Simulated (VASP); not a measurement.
# MnPt (R-3m) in VASP: single point with PBEsol

Aim: the single point of MnPt with PBEsol.

All numbers are computed with VASP 6.6.1; they aren't measurements. Logs are shortened: lines on timing, memory, paths and dates and some standing lists are left out, and cuts for length are marked.

## Step 1: The cell of the first run

It takes space group R-3m (No. 166, trigonal). The conventional cell has a = 2.811 Å, b = 2.811 Å, c = 12.665 Å, α = 90.00°, β = 90.00°, γ = 120.00°. Within 3.5 Å of Mn (site symmetry -3m) lie 6 Pt at 2.66 Å and 6 Mn at 2.81 Å. Pt (site symmetry -3m) has 6 Mn at 2.66 Å and 6 Pt at 2.81 Å within 3.5 Å.

## Step 2: Single point, PBEsol, collinear spin, ferromagnetic start

The input, INCAR:

```
ALGO     = Normal         # electronic algorithm
EDIFF    = 1E-7           # SCF threshold, eV
ENCUT    = 520            # plane-wave cutoff, eV
GGA      = PS             # functional
ISIF     = 2              # what is computed and relaxed
ISMEAR   = 0              # smearing method
ISPIN    = 2              # spin polarisation
LASPH    = True           # aspherical terms in the spheres
LCHARG   = False          # write CHGCAR
LMAXMIX  = 4              # l up to which the mixer works
LORBIT   = 11             # projections on sites
LREAL    = False          # projectors in reciprocal space
LWAVE    = False          # write WAVECAR
MAGMOM   = 4 0            # initial moments
NBANDS   = 22             # bands
NELM     = 150            # most SCF steps
PREC     = Accurate       # precision mode
SIGMA    = 0.1            # smearing width, eV
```

The input, KPOINTS:

```
k-points
0
Gamma
  18 18 18
```

The input, POSCAR:

```
MnPt
1.0
   -1.7747809235     -1.7747809235     -3.7625483332
   -1.7747809235     -3.7625483332     -1.7747809235
   -3.7625483332     -1.7747809235     -1.7747809235
Mn Pt
1 1
Direct
    0.0000000000      0.0000000000      0.0000000000
    0.5000000000      0.5000000000      0.5000000000
```

Potentials or basis: VASP PAW PBE potentials, release 64 (Mn_pv, Pt).

On the command line:

```bash
cat potpaw_PBE.64/Mn_pv/POTCAR potpaw_PBE.64/Pt/POTCAR > POTCAR
mpirun -np 1 vasp_std > vasp.out
```

OUTCAR:

```text
EDIFF = 1E-7
   ENCUT = 520
   GGA = PS
   ISIF = 2
   ISMEAR = 0
   ISPIN = 2
   LASPH = True
   LORBIT = 11
   LREAL = False
   NELM = 150
   PREC = Accurate

 ion  position               nearest neighbor table
   1  0.000  0.000  0.000-   2 2.66   2 2.66   2 2.66   2 2.66   2 2.66   2 2.66
   2  0.500  0.500  0.500-   1 2.66   1 2.66   1 2.66   1 2.66   1 2.66   1 2.66

  LATTYP: Found a trigonal (rhomboedric) cell.
 ALAT       =     4.5228823346
 COS(alpha) =     0.8068474025

  Lattice vectors:

 A1 = (  -1.7747809235,  -1.7747809235,  -3.7625483332)
 A2 = (  -1.7747809235,  -3.7625483332,  -1.7747809235)
 A3 = (  -3.7625483332,  -1.7747809235,  -1.7747809235)

Analysis of symmetry for initial positions (statically):
=====================================================================
 Subroutine PRICEL returns:
 Original cell was already a primitive cell.

 Routine SETGRP: Setting up the symmetry group for a
 trigonal (rhombohedral) supercell.

 Subroutine GETGRP returns: Found 12 space group operations
 (whereof 12 operations were pure point group operations)
 out of a pool of 12 trial point group operations.

The static configuration has the point symmetry D_3d.

Analysis of symmetry for dynamics (positions and initial velocities):
=====================================================================
 Subroutine PRICEL returns:
 Original cell was already a primitive cell.

 Routine SETGRP: Setting up the symmetry group for a
 trigonal (rhombohedral) supercell.

 Subroutine GETGRP returns: Found 12 space group operations
 (whereof 12 operations were pure point group operations)
 out of a pool of 12 trial point group operations.

The dynamic configuration has the point symmetry D_3d.

Analysis of structural, dynamic, and magnetic symmetry:
=====================================================================
 Subroutine PRICEL returns:
 Original cell was already a primitive cell.

 Routine SETGRP: Setting up the symmetry group for a
 trigonal (rhombohedral) supercell.

 Subroutine GETGRP returns: Found 12 space group operations
 (whereof 12 operations were pure point group operations)
 out of a pool of 12 trial point group operations.

The overall configuration has the point symmetry D_3d.

 Subroutine INISYM returns: Found 12 space group operations
 (whereof 12 operations are pure point group operations),
 and found     1 'primitive' translations

----------------------------------------------------------------------------------------

                                     Primitive cell

  volume of cell :      28.8918

  direct lattice vectors                    reciprocal lattice vectors
    -1.774780924 -1.774780924 -3.762548333     0.122105847  0.122105847 -0.380971121
    -1.774780924 -3.762548333 -1.774780924     0.122105847 -0.380971121  0.122105847
    -3.762548333 -1.774780924 -1.774780924    -0.380971121  0.122105847  0.122105847

  length of vectors
     4.522882335  4.522882335  4.522882335     0.418280612  0.418280612  0.418280612

  position of ions in fractional coordinates (direct lattice)
     0.000000000  0.000000000  0.000000000
     0.500000000  0.500000000  0.500000000

  ion indices of the primitive-cell ions
   primitive index   ion index
                 1           1
                 2           2

----------------------------------------------------------------------------------------

 KPOINTS: k-points

Automatic generation of k-mesh.
 Grid dimensions read from file:
 generate k-points for:   18   18   18

 Generating k-lattice:

  Cartesian coordinates                     Fractional coordinates (reciprocal lattice)
     0.006783658  0.006783658 -0.021165062     0.055555556 -0.000000000 -0.000000000
     0.006783658 -0.021165062  0.006783658    -0.000000000  0.055555556 -0.000000000
    -0.021165062  0.006783658  0.006783658    -0.000000000 -0.000000000  0.055555556

  Length of vectors
     0.023237812  0.023237812  0.023237812

  Shift w.r.t. Gamma in fractional coordinates (k-lattice)
     0.000000000  0.000000000  0.000000000

 Subroutine IBZKPT returns following result:
 ===========================================

 Found    580 irreducible k-points:

 Following reciprocal coordinates:
            Coordinates               Weight
  0.000000  0.000000  0.000000      1.000000
  0.055556 -0.000000 -0.000000      6.000000
  0.111111 -0.000000 -0.000000      6.000000
  0.166667  0.000000  0.000000      6.000000
  0.222222  0.000000  0.000000      6.000000
  0.277778  0.000000  0.000000      6.000000
[... 16 lines left out ...]
 -0.277778  0.055556  0.000000     12.000000
 -0.222222  0.055556  0.000000     12.000000
 [... further k-points ...]
   k-points           NKPTS =    580   k-points in BZ     NKDIM =    580   number of bands    NBANDS=     22
   number of dos      NEDOS =    301   number of ions     NIONS =      2
   total plane-waves  NPLWV =  46656
   dimension x,y,z NGX =    36 NGY =   36 NGZ =   36
   dimension x,y,z NGXF=    72 NGYF=   72 NGZF=   72
   ions per type =               1   1
   NGX,Y,Z   is equivalent  to a cutoff of  13.23, 13.23, 13.23 a.u.
   NGXF,Y,Z  is equivalent  to a cutoff of  26.46, 26.46, 26.46 a.u.
 SYSTEM =  unknown system
   PREC   = accura    normal or accurate (medium, high low for compatibility)
   ISTART =      0    job   : 0-new  1-cont  2-samecut
   ICHARG =      2    charge: 1-file 2-atom 10-const
   ISPIN  =      2    spin polarized calculation?
   LNONCOLLINEAR =      F non collinear calculations
   LSORBIT =      F    spin-orbit coupling
   LASPH  =      T    aspherical Exc in radial PAW
   ENCUT  =  520.0 eV  38.22 Ry    6.18 a.u.   8.41  8.41  8.41*2*pi/ulx,y,z
   NELM   =    150;   NELMIN=  2; NELMDL= -5     # of ELM steps
   EDIFF  = 0.1E-06   stopping-criterion for ELM
   LREAL  =      F    real-space projection
   EDIFFG = 0.1E-05   stopping-criterion for IOM
   NSW    =      0    number of steps for IOM
   IBRION =     -1    ionic relax: 0-MD 1-quasi-New 2-CG
   NFREE  =      0    steps in history (QN), initial steepest desc. (CG)
   ISIF   =      2    stress and relaxation
   ISYM   =      2    0-nonsym 1-usesym 2-fastsym
   POTIM  = 0.5000    time-step for ionic-motion
   TEBEG  =    0.0;   TEEND  =   0.0 temperature during run
   PSTRESS=    0.0 pullay stress
   NELECT =      23.0000    total number of electrons
   NUPDOWN=      -1.0000    fix difference up-down
   EMIN   =  10.00;   EMAX   =-10.00  energy-range for DOS
   EFERMI =   0.00;   METHOD = LEGACY
   ISMEAR =     0;   SIGMA  =   0.10  broadening in eV -4-tet -1-fermi 0-gaus
   EFERMI_NEDOS =   21; number of points for ismear=-14 and -15
   IALGO  =     38    algorithm
   IMIX   =      4    mixing-type and parameters
     AMIX     =   0.40;   BMIX     =  1.00
     AMIX_MAG =   1.60;   BMIX_MAG =  1.00
  volume/ion in A,a.u.               =      14.45        97.49
  Fermi-wavevector in a.u.,A,eV,Ry     =   1.517258  2.867202 31.321597  2.302072
  Thomas-Fermi vector in A             =   2.626538
   LORBIT       =     11    0 simple, 1 ext, 2 COOP (PROOUT), +10 PAW based schemes
   GGA     = PS    functional components
   LHFCALC =     F    Hartree Fock is set to
   AEXX    =    0.0000 exact exchange contribution
   IVDW    =     0    specifies the selected vdW correction
   LEPSILON=     F    determine dielectric tensor
   LRPA    =     F    only Hartree local field effects (RPA)
 spin polarized calculation
 Gauss-broadening in eV      SIGMA  =   0.10
  energy-cutoff  :      520.00
  volume of cell :       28.89
 maximum number of plane-waves:       795
 NGX is ok and might be reduce to    36
   NGX = 17   NGY = 17   NGZ = 17

 number of electron      23.0000004 magnetization       3.9878553

 Free energy of the ion-electron system (eV)
  ---------------------------------------------------
  ext. energy  EPLUGINS =         0.00000000
  ---------------------------------------------------
  free energy    TOTEN  =       -16.75824562 eV

  energy without entropy =      -16.74935922  energy(sigma->0) =      -16.75380242

 E-fermi :   9.6472     XC(G=0): -13.1152

 val. band max:        9.6464759485   @ k =   0.5000   0.3889   0.3333
 cond. band min:       9.6472612017   @ k =  -0.2222  -0.2778   0.0556
 fundamental gap:      0.0007852532
 Fermi energy:         9.6471670030

 spin component 1

 k-point     1 :       0.0000    0.0000    0.0000
  band No.  band energies     occupation
      1     -39.7516      1.00000
      2     -39.5673      1.00000
      3     -39.5673      1.00000
      4       0.0802      1.00000
      5       3.3566      1.00000
      6       5.7119      1.00000
[... 14 lines left out ...]
     21      30.0947      0.00000
     22      30.0947      0.00000
[... 552 lines left out ...]
  band No.  band energies     occupation
      1     -39.7425      1.00000
      2     -39.6484      1.00000
      3     -39.5889      1.00000
      4       2.0077      1.00000
      5       4.3849      1.00000
      6       5.1579      1.00000
[... 14 lines left out ...]
     21      27.7046      0.00000
     22      28.9828      0.00000

 [... further k-points ...]

 spin component 2

 k-point     1 :       0.0000    0.0000    0.0000
  band No.  band energies     occupation
      1     -35.9985      1.00000
      2     -35.8011      1.00000
      3     -35.8011      1.00000
      4       0.4432      1.00000
      5       3.9132      1.00000
      6       6.1271      1.00000
[... 14 lines left out ...]
     21      30.3336      0.00000
     22      30.3336      0.00000
[... 552 lines left out ...]
  band No.  band energies     occupation
      1     -35.9877      1.00000
      2     -35.8950      1.00000
      3     -35.8257      1.00000
      4       2.4046      1.00000
      5       4.8105      1.00000
      6       5.6687      1.00000
[... 14 lines left out ...]
     21      28.3944      0.00000
     22      29.4399      0.00000

 [... further k-points ...]

------------------------ aborting loop because EDIFF is reached ----------------------------------------

  FORCE on cell =-STRESS in cart. coord.  units (eV):
  Direction    XX          YY          ZZ          XY          YZ          ZX
  --------------------------------------------------------------------------------------
  -------------------------------------------------------------------------------------
  Total        0.0130767      0.0130767      0.0130767      0.0165523      0.0165523      0.0165523
  in kB        0.7251620      0.7251620      0.7251620      0.9178990      0.9178990      0.9178990
  external PRESSURE =       0.7251620 kB  Pullay stress =       0.0000000 kB

 VOLUME and BASIS-vectors are now :
 -----------------------------------------------------------------------------
  energy-cutoff  :      520.00
  volume of cell :       28.89
      direct lattice vectors                 reciprocal lattice vectors
    -1.774780924 -1.774780924 -3.762548333     0.122105847  0.122105847 -0.380971121
    -1.774780924 -3.762548333 -1.774780924     0.122105847 -0.380971121  0.122105847
    -3.762548333 -1.774780924 -1.774780924    -0.380971121  0.122105847  0.122105847

 POSITION                                       TOTAL-FORCE (eV/Angst)
 -----------------------------------------------------------------------------------
      0.00000      0.00000      0.00000         0.000000     -0.000000      0.000000
     -3.65606     -3.65606     -3.65606         0.000000      0.000000     -0.000000
 -----------------------------------------------------------------------------------
    total drift:                                0.000000      0.000000     -0.000000

  FREE ENERGIE OF THE ION-ELECTRON SYSTEM (eV)
  ---------------------------------------------------
  free  energy   TOTEN  =       -16.7582456157 eV

  energy  without entropy=      -16.7493592155  energy(sigma->0) =      -16.75380242

 total charge

# of ion       s       p       d       tot
------------------------------------------
    1        0.327   6.267   4.993  11.587
    2        0.688   0.637   8.056   9.382
--------------------------------------------------
tot          1.016   6.904  13.049  20.969

 magnetization (x)

# of ion       s       p       d       tot
------------------------------------------
    1        0.005   0.019   3.523   3.548
    2       -0.016  -0.021   0.319   0.282
--------------------------------------------------
tot         -0.011  -0.001   3.842   3.830
```

It took 41 min on 1 thread of Oxide Virtual Turin-like, shared host; peak memory 0.67 GiB.

What came out:

```
Free energy                                           : -16.7582 eV
Pressure                                              : 0.1 GPa
Net moment                                            : 3.99 μB per cell
Site moments                                          : Mn +3.55; Pt +0.28 μB
Valence electrons inside the program's atomic spheres : Mn 11.59; Pt 9.38
```

Caveat: the PAW data sets were made with another functional, which shifts forces and pressure a little; spin-orbit coupling is left out, which moves the levels of the heavy elements.
